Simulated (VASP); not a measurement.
All values below come from PBEsol GGA, VASP's PBE PAW potentials (set 64) (plane waves; VASP). For the first row: Numerical set-up: 400 eV cut-off, 8×8×4 Γ-centred mesh, tetrahedra with Blöchl corrections, potentials Ga_d P.

```csv
system,energy (eV/atom)
GaP (space group P6_3mc),-4.9523
Ga (alpha),-3.3489
P (black),-5.7620
```

The references are the elements' solids at the same level; no temperature or zero-point terms are added.  Without a dispersion term in the relaxation, distances and binding between the weakly bound layers, chains or molecules are unreliable, and so is what depends on them.

What is the formation energy per atom of GaP?

The references average (2×(-3.3489) + 2×(-5.7620))/4 = -4.5554 eV, so the formation energy is -4.9523 − (-4.5554) = -0.397 eV/atom.
